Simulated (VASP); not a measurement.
All values below come from r2SCAN meta-GGA, VASP's PBE PAW potentials (set 64) (plane waves; VASP).

VASP input:

INCAR:
```
LCHARG  =  F
METAGGA  =  R2SCAN
SYSTEM  =  SiC
ISIF  =  2
LMIXTAU  =  T
NELM  =  100   ! most electronic steps
NSW  =  30   ! most ionic steps
SIGMA  =  0.05
IBRION  =  2   ! conjugate gradients
LASPH  =  T
ISMEAR  =  0
LREAL  =  F   ! projection in real space or not
EDIFF  =  1E-7   ! SCF stop (eV)
LWAVE  =  F
ENCUT  =  600   ! plane-wave cut-off (eV)
ALGO  =  Normal   ! blocked Davidson
PREC  =  Accurate
EDIFFG  =  -0.01   ! ionic stop
```

File KPOINTS:
```
Automatic mesh
0
Gamma
8 8 4
0 0 0
```

File POSCAR:
```
SiC
1
    1.5371876964    -2.6358620792     0.0000000000
    1.5371876964     2.6358620792     0.0000000000
    0.0000000000     0.0000000000     4.9966140743
Si C
2 2
Direct
  0.6666670000   0.3333330000   0.4996030278
  0.3333330000   0.6666670000   0.9996030278
  0.6666670000   0.3333330000   0.8753969722
  0.3333330000   0.6666670000   0.3753969722
```

POTCAR, in this order: Si C (PBE.64 set). Program: vasp_std.

The resulting files:

### OSZICAR
```
       N       E                     dE             d eps       ncg     rms          rms(c)
DAV:   1     0.358595281175E+02    0.35860E+02   -0.85204E+03  1512   0.139E+03
DAV:   2    -0.411739750820E+02   -0.77034E+02   -0.69474E+02  2172   0.208E+02
DAV:   3    -0.446752719326E+02   -0.35013E+01   -0.34775E+01  1972   0.449E+01
DAV:   4    -0.447143167546E+02   -0.39045E-01   -0.39018E-01  1888   0.553E+00
DAV:   5    -0.447149264235E+02   -0.60967E-03   -0.60958E-03  1928   0.674E-01    0.133E+01
DAV:   6    -0.389613369316E+02    0.57536E+01   -0.10004E+01  1848   0.216E+01    0.768E+00
DAV:   7    -0.380098684470E+02    0.95147E+00   -0.67687E-01  1756   0.729E+00    0.293E+00
DAV:   8    -0.384359691207E+02   -0.42610E+00   -0.97173E-01  1808   0.825E+00    0.183E+00
DAV:   9    -0.384182631265E+02    0.17706E-01   -0.24944E-01  1696   0.516E+00    0.499E-01
DAV:  10    -0.386152668850E+02   -0.19700E+00   -0.76924E-02  1636   0.315E+00    0.425E-01
DAV:  11    -0.386176899678E+02   -0.24231E-02   -0.42484E-03  1876   0.686E-01    0.163E-01
DAV:  12    -0.386236430978E+02   -0.59531E-02   -0.50048E-03  1628   0.886E-01    0.571E-02
DAV:  13    -0.386244295376E+02   -0.78644E-03   -0.50720E-04  1712   0.294E-01    0.535E-02
DAV:  14    -0.386240439309E+02    0.38561E-03   -0.91757E-05  1808   0.119E-01    0.354E-02
DAV:  15    -0.386246576629E+02   -0.61373E-03   -0.34759E-04  1616   0.229E-01    0.179E-02
DAV:  16    -0.386246787961E+02   -0.21133E-04   -0.93869E-06  1784   0.421E-02    0.975E-03
DAV:  17    -0.386246791664E+02   -0.37035E-06   -0.53788E-07  1868   0.791E-03    0.438E-03
DAV:  18    -0.386246796715E+02   -0.50505E-06   -0.16571E-07  1196   0.504E-03    0.235E-03
DAV:  19    -0.386246798546E+02   -0.18312E-06   -0.62835E-08   956   0.375E-03    0.212E-03
DAV:  20    -0.386246797763E+02    0.78324E-07   -0.28476E-08   888   0.175E-03
   1 F= -.38624680E+02 E0= -.38624680E+02  d E =-.386247E+02
       N       E                     dE             d eps       ncg     rms          rms(c)
DAV:   1    -0.386247790731E+02   -0.99219E-04   -0.16975E-01  1556   0.375E+00    0.122E-01
DAV:   2    -0.386249750748E+02   -0.19600E-03   -0.29401E-03  1940   0.477E-01    0.604E-02
DAV:   3    -0.386248311887E+02    0.14389E-03   -0.27003E-04  1740   0.176E-01    0.177E-02
DAV:   4    -0.386248562547E+02   -0.25066E-04   -0.17273E-04  1840   0.117E-01    0.141E-02
DAV:   5    -0.386248904525E+02   -0.34198E-04   -0.16063E-05  1716   0.474E-02    0.685E-03
DAV:   6    -0.386248918884E+02   -0.14359E-05   -0.14767E-06  1764   0.135E-02    0.156E-03
DAV:   7    -0.386248910114E+02    0.87701E-06   -0.56704E-07  1728   0.969E-03    0.547E-04
DAV:   8    -0.386248909582E+02    0.53223E-07   -0.95121E-08   960   0.407E-03
   2 F= -.38624891E+02 E0= -.38624891E+02  d E =-.211182E-03
       N       E                     dE             d eps       ncg     rms          rms(c)
DAV:   1    -0.386252618612E+02   -0.37085E-03   -0.33819E-02  1560   0.167E+00    0.546E-02
DAV:   2    -0.386253000034E+02   -0.38142E-04   -0.58192E-04  1936   0.212E-01    0.269E-02
DAV:   3    -0.386252711757E+02    0.28828E-04   -0.53560E-05  1748   0.788E-02    0.785E-03
DAV:   4    -0.386252758794E+02   -0.47037E-05   -0.34577E-05  1832   0.524E-02    0.627E-03
DAV:   5    -0.386252827057E+02   -0.68263E-05   -0.32844E-06  1708   0.214E-02    0.304E-03
DAV:   6    -0.386252830227E+02   -0.31698E-06   -0.28911E-07  1584   0.607E-03    0.713E-04
DAV:   7    -0.386252828297E+02    0.19302E-06   -0.11099E-07   944   0.432E-03    0.235E-04
DAV:   8    -0.386252828200E+02    0.96852E-08   -0.24211E-08   872   0.192E-03
   3 F= -.38625283E+02 E0= -.38625283E+02  d E =-.603044E-03
       N       E                     dE             d eps       ncg     rms          rms(c)
DAV:   1    -0.386252981726E+02   -0.15343E-04   -0.94063E-04  1512   0.286E-01    0.637E-03
DAV:   2    -0.386252985880E+02   -0.41537E-06   -0.77441E-06  1984   0.254E-02    0.362E-03
DAV:   3    -0.386252982497E+02    0.33833E-06   -0.95733E-07  1740   0.103E-02    0.169E-03
DAV:   4    -0.386252983578E+02   -0.10812E-06   -0.87102E-07  1724   0.902E-03    0.106E-03
DAV:   5    -0.386252985878E+02   -0.23002E-06   -0.11720E-07   908   0.405E-03    0.454E-04
DAV:   6    -0.386252985959E+02   -0.81177E-08   -0.14336E-08   800   0.131E-03
   4 F= -.38625299E+02 E0= -.38625299E+02  d E =-.157760E-04
```

**OUTCAR**
```
------------------------ aborting loop because EDIFF is reached ----------------------------------------
  FORCE on cell =-STRESS in cart. coord.  units (eV):
  Direction    XX          YY          ZZ          XY          YZ          ZX
  --------------------------------------------------------------------------------------
  Total        0.3849685      1.4953387      1.5894072      0.0000000      0.0000000      0.0000000
  in kB       15.2328241     59.1690742     62.8912726      0.0000000      0.0000000      0.0000000
  external PRESSURE =      45.7643903 kB  Pullay stress =       0.0000000 kB
  volume of cell :       40.49
      direct lattice vectors                 reciprocal lattice vectors
     1.537187696 -2.635862079  0.000000000     0.325269322 -0.189691260  0.000000000
     1.537187696  2.635862079  0.000000000     0.325269322  0.189691260  0.000000000
     0.000000000  0.000000000  4.996614074     0.000000000  0.000000000  0.200135529
  FREE ENERGIE OF THE ION-ELECTRON SYSTEM (eV)
  ---------------------------------------------------
  free  energy   TOTEN  =       -38.6252985959 eV

  energy  without entropy=      -38.6252985959  energy(sigma->0) =      -38.62529860

 reached required accuracy - stopping structural energy minimisation
```
(Selected blocks of OUTCAR.)

### CONTCAR
```
SiC
   1.00000000000000
     1.5371876964000000   -2.6358620791999998    0.0000000000000000
     1.5371876964000000    2.6358620791999998    0.0000000000000000
     0.0000000000000000    0.0000000000000000    4.9966140743000000
  Si              C
     2     2
Direct
     0.6670079294230467    0.3329920705769533    0.4993431464808903
     0.3329920705769533    0.6670079294230467    0.9993431464808903
     0.6672778349195443    0.3327221650804556    0.8756568535191097
     0.3327221650804556    0.6672778349195443    0.3756568535191097
```

**OUTCAR**
```
 val. band max:        8.4178492048   @ k =   0.0000   0.0000   0.0000

 cond. band min:      11.2809766861   @ k =   0.3750   0.3750   0.0000


 Fermi energy:         8.6196546006

 k-point     1 :       0.0000    0.0000    0.0000
  band No.  band energies     occupation
      1      -8.1421      2.00000
      2      -4.3978      2.00000
      3      -0.7124      2.00000
      4       6.8921      2.00000
      5       7.0104      2.00000
      6       8.3053      2.00000
      7       8.3237      2.00000
      8       8.4178      2.00000
      9      13.8614      0.00000
     10      15.4744      0.00000
     11      15.5939      0.00000
     12      15.7508      0.00000

 k-point     2 :       0.1250    0.0000    0.0000
  band No.  band energies     occupation
      1      -7.8598      2.00000
      2      -4.1627      2.00000
      3      -0.4518      2.00000
      4       5.4940      2.00000
      5       6.5305      2.00000
      6       7.3479      2.00000
      7       8.0964      2.00000
      8       8.2368      2.00000
      9      14.2687      0.00000
     10      15.5116      0.00000
     11      16.0625      0.00000
     12      16.2647      0.00000

 k-point     3 :       0.2500    0.0000    0.0000
  band No.  band energies     occupation
      1      -7.0330      2.00000
      2      -3.5234      2.00000
      3       0.2636      2.00000
      4       2.9779      2.00000
      5       5.2546      2.00000
      6       5.7221      2.00000
      7       7.3309      2.00000
      8       7.7787      2.00000
      9      13.0250      0.00000
     10      14.8276      0.00000
     11      16.5552      0.00000
     12      16.7556      0.00000

 k-point     4 :       0.3750    0.0000    0.0000
  band No.  band energies     occupation
      1      -5.7598      2.00000
      2      -2.8996      2.00000
      3       0.4364      2.00000
      4       1.8913      2.00000
      5       3.1021      2.00000
      6       5.1055      2.00000
...
```

The compound is SiC in the wurtzite structure, the rare 2H polytype. This cell was strained or had an atom moved on purpose. Symmetry was kept, so distortions that lower it aren't found.
